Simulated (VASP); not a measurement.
A cell of CoSi₂ (fluorite) near equilibrium:

```
CELL_PARAMETERS angstrom
      0.00000     2.67870     2.67870
      2.67870     0.00000     2.67870
      2.67870     2.67870     0.00000
ATOMIC_POSITIONS crystal
  Co 0.00000 0.00000 0.00000
  Si 0.25000 0.25000 0.25000
  Si 0.75000 0.75000 0.75000
```

All values below come from PBE GGA, VASP's PBE PAW potentials (set 64) (plane waves; VASP).

| run | ΔE (meV/atom) | σxx | σyy | σzz | largest shear component, with its sign (GPa) | largest force (eV/Å) |
|---|---|---|---|---|---|---|
| as it is | 0.0 | 0.05 | 0.05 | 0.05 | 0.00 | 0.000 |
| after one change | 11.1 | 0.36 | 0.59 | 0.59 | 0.00 | 0.887 |
Stress is in GPa, positive when the cell is compressed.

**Question.** What was changed between the two runs?
A) atom 2 (Si) moved by 0.025 Å along x
B) atom 1 (Co) moved by 0.075 Å along x
C) atom 1 (Co) moved by -0.025 Å along y
D) biaxial strain of -1.0 % in the xz plane

**Answer.** B, atom 1 (Co) moved by 0.075 Å along x

The compound is CoSi2 in the fluorite structure. The run is not spin-polarised, so no magnetic state was tried. The electron count is odd and the run is not spin-polarised, which forces a metal.
